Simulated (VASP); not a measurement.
Output of a VASP run:

OSZICAR:
```
       N       E                     dE             d eps       ncg     rms          rms(c)
DAV:   1     0.155970060504E+03    0.15597E+03   -0.13735E+04   824   0.121E+03
DAV:   2    -0.245805024098E+02   -0.18055E+03   -0.16975E+03   912   0.279E+02
DAV:   3    -0.313430429694E+02   -0.67625E+01   -0.65291E+01   944   0.495E+01
DAV:   4    -0.314346248212E+02   -0.91582E-01   -0.91309E-01   864   0.564E+00
DAV:   5    -0.314361056478E+02   -0.14808E-02   -0.14807E-02   944   0.710E-01    0.222E+01
DAV:   6    -0.297436732992E+02    0.16924E+01   -0.55499E+00   868   0.182E+01    0.102E+01
DAV:   7    -0.296017541588E+02    0.14192E+00   -0.14167E-01   828   0.248E+00    0.487E+00
DAV:   8    -0.295646525756E+02    0.37102E-01   -0.39124E-02   888   0.113E+00    0.395E-01
DAV:   9    -0.295641325558E+02    0.52002E-03   -0.23788E-03   868   0.300E-01    0.118E-01
DAV:  10    -0.295641090418E+02    0.23514E-04   -0.20406E-04   892   0.115E-01    0.306E-02
DAV:  11    -0.295641084776E+02    0.56416E-06   -0.73095E-06   864   0.207E-02
   1 F= -.29564108E+02 E0= -.29563580E+02  d E =-.295641E+02
```

File OUTCAR:
```
------------------------ aborting loop because EDIFF is reached ----------------------------------------
  FORCE on cell =-STRESS in cart. coord.  units (eV):
  Direction    XX          YY          ZZ          XY          YZ          ZX
  --------------------------------------------------------------------------------------
  Total       -0.0772857     -0.0772857     -0.0772857      0.0000000     -0.0000000      0.0000000
  in kB       -2.1630877     -2.1630877     -2.1630877      0.0000000     -0.0000000      0.0000000
  external PRESSURE =      -2.1630877 kB  Pullay stress =       0.0000000 kB
  volume of cell :       57.24
      direct lattice vectors                 reciprocal lattice vectors
     3.854001077  0.000000000  0.000000000     0.259470607  0.000000000  0.000000000
     0.000000000  3.854001077  0.000000000     0.000000000  0.259470607  0.000000000
     0.000000000  0.000000000  3.854001077     0.000000000  0.000000000  0.259470607
  FREE ENERGIE OF THE ION-ELECTRON SYSTEM (eV)
  ---------------------------------------------------
  free  energy   TOTEN  =       -29.5641084776 eV

  energy  without entropy=      -29.5625242407  energy(sigma->0) =      -29.56358040

 reached required accuracy - stopping structural energy minimisation
```
(Selected blocks of OUTCAR.)

### POSCAR
```
AlPt3
1
    3.8540010769     0.0000000000     0.0000000000
   -0.0000000000     3.8540010769     0.0000000000
    0.0000000000    -0.0000000000     3.8540010769
Al Pt
1 3
Direct
  0.0000000000   0.0000000000   0.0000000000
  0.0000000000   0.5000000000   0.5000000000
  0.5000000000   0.0000000000   0.5000000000
  0.5000000000   0.5000000000   0.0000000000
```

Question: Write an INCAR and KPOINTS that could have produced this output.

Answer: One answer among several that fit: the input of the run itself, LDA (Ceperley-Alder, Perdew-Zunger), plane waves, VASP's LDA PAW potentials (set 64).

**KPOINTS**
```
Regular mesh
0
gamma
7 7 7
```

INCAR:
```
ALGO=Normal
EDIFF=1E-6
EDIFFG=-0.02
ENCUT=400
IBRION=2
ISIF=3
ISMEAR=1
LASPH=.TRUE.
LCHARG=.FALSE.
LMAXMIX=6
LREAL=.FALSE.
LWAVE=.FALSE.
NELM=100
NSW=60
PREC=Accurate
SIGMA=0.1
SYSTEM=AlPt3
```

POTCAR, in this order: Al Pt (LDA.64 set). Program: vasp_std.

The structure comes from a computed database's AlPt3 entry (Pm-3m); how it stands against other phases isn't given here. It was relaxed first. The start is the result of an earlier pass. The electron count is odd and the run is not spin-polarised, which forces a metal.
